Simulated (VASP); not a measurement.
Data:

```
Pb
1.0
    6.15940     0.00000     0.00000
    4.10627     4.59095     0.00000
    0.00000     0.00000    30.98347
Pb
14
Cartesian
  5.62244   2.51443   8.49530
  8.75092   3.91353   9.29256
  1.48099   0.66232  10.31360
  4.64131   2.07566  11.37118
  7.72606   3.45520  12.62104
  0.52370   0.23421  13.78732
  3.60071   1.61029  14.91424
  6.66496   2.98066  16.06922
  9.74197   4.35674  17.19614
  2.53961   1.13575  18.36243
  5.62436   2.51529  19.61228
  8.78468   3.92863  20.66987
  1.51475   0.67742  21.69091
  4.64323   2.07652  22.48817
```

The numbers are results of PBE GGA, VASP's PBE PAW potentials (set 64) (plane waves; VASP), not measurements. Numerical set-up: PREC = Normal, EDIFF = 1E-5, 400 eV cut-off, 6×6×1 Γ-centred mesh, first-order Methfessel-Paxton smearing of 0.10 eV, potentials Pb_d.

Problem. The ions are relaxed. Give the cell that the relaxation ends in.

Solution. 
```
Pb
1.0
    6.15940     0.00000     0.00000
    4.10627     4.59095     0.00000
    0.00000     0.00000    30.98347
Pb
14
Direct
  0.54699   0.54699   0.27276
  0.84962   0.84962   0.29910
  0.14735   0.14735   0.33587
  0.44648   0.44648   0.37080
  0.75356   0.75356   0.40644
  0.05248   0.05248   0.44335
  0.35106   0.35106   0.48069
  0.64894   0.64894   0.51931
  0.94752   0.94752   0.55665
  0.24644   0.24644   0.59356
  0.55352   0.55352   0.62920
  0.85265   0.85265   0.66413
  0.15038   0.15038   0.70090
  0.45301   0.45301   0.72724
```

Problem. How much energy does the relaxation gain?

Solution. The energy (σ→0) changes by -12.2 meV/atom, in 12 ionic steps.

```tsv
step	E(σ→0) (eV)	max force (eV/Å)	pressure (GPa)	volume (Å³)
1	-48.4462	0.726	0.03	876.13
2	-48.5317	0.463	-0.07	876.13
3	-48.6011	0.097	-0.27	876.13
4	-48.6027	0.073	-0.29	876.13
5	-48.6027	0.089	-0.30	876.13
6	-48.6050	0.069	-0.27	876.13
7	-48.6104	0.063	-0.28	876.13
8	-48.6147	0.056	-0.21	876.13
9	-48.6146	0.055	-0.22	876.13
10	-48.6147	0.049	-0.24	876.13
11	-48.6147	0.057	-0.24	876.13
12	-48.6165	0.026	-0.18	876.13
```

The cell is a thin slab with vacuum, built from Pb (fcc): (210) face.
